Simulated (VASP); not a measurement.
VASP runs on fcc Re (space group Fm-3m; the stable phase is hcp) share one base input (LDA (Ceperley-Alder, Perdew-Zunger), plane waves, VASP's LDA PAW potentials (set 64)) and change the settings named in each case.

File POSCAR:
```
Re
1.9750
  0.0000000000   1.0000000000   1.0000000000
  1.0000000000   0.0000000000   1.0000000000
  1.0000000000   1.0000000000   0.0000000000
Re
1
Cart
  0.0000000000   0.0000000000   0.0000000000
```

INCAR:
```
ALGO = Normal
EDIFF = 1E-6
ENCUT = 300
ISIF = 2
ISMEAR = -1
LASPH = T
LCHARG = F
LMAXMIX = 6
LREAL = F
LWAVE = F
NELM = 100
PREC = Accurate
SIGMA = 0.05
SYSTEM = Re
```

### KPOINTS
```
Automatic mesh
0
Gamma
10 10 10
0 0 0
```

POTCAR, in this order: Re (LDA.64 set). Program: vasp_std.

```tsv
change	E(σ→0) (eV/atom)	pressure (GPa)	−TS (eV)
base run	-13.6127	-24.85	-0.0104
GGA = PS, POTCAR Re (PBE.64 set)	-13.2431	___	___
GGA_COMPAT = .FALSE., LNONCOLLINEAR = .TRUE., LSORBIT = .TRUE., MAGMOM = 0.0 0.0 0.0, program vasp_ncl	-13.9319	___	___
KPOINTS 6×6×6 Γ-centred mesh	-13.6281	-24.53	-0.0079
```

Problem. Fill in the missing entries.

Solution. 
- GGA = PS, POTCAR Re (PBE.64 set), pressure (GPa): -20.79
- GGA = PS, POTCAR Re (PBE.64 set), −TS (eV): -0.0105
- GGA_COMPAT = .FALSE., LNONCOLLINEAR = .TRUE., LSORBIT = .TRUE., MAGMOM = 0.0 0.0 0.0, program vasp_ncl, pressure (GPa): -24.54
- GGA_COMPAT = .FALSE., LNONCOLLINEAR = .TRUE., LSORBIT = .TRUE., MAGMOM = 0.0 0.0 0.0, program vasp_ncl, −TS (eV): -0.0100

Energies of different potentials or functionals have different zeros.  Unless said otherwise, spin-orbit coupling is left out, though it shifts the bands of the heavy elements here. At 300 eV the pressure can carry a Pulay error. Spin-orbit coupling moves the pressure and −TS by no more than the change of k-mesh does, so these small shifts may not be converged.

Left out are runs that ran out of time, are held back, or changed the cell or the kind of run, fixed moments of cells without a moment, rows past the twelfth, gaps on odd meshes, pressures of charged cells and columns that move by less than the noise.

The structure comes from a measured Re entry of the Crystallography Open Database, whose conditions weren't checked. The cell was not relaxed at this level.
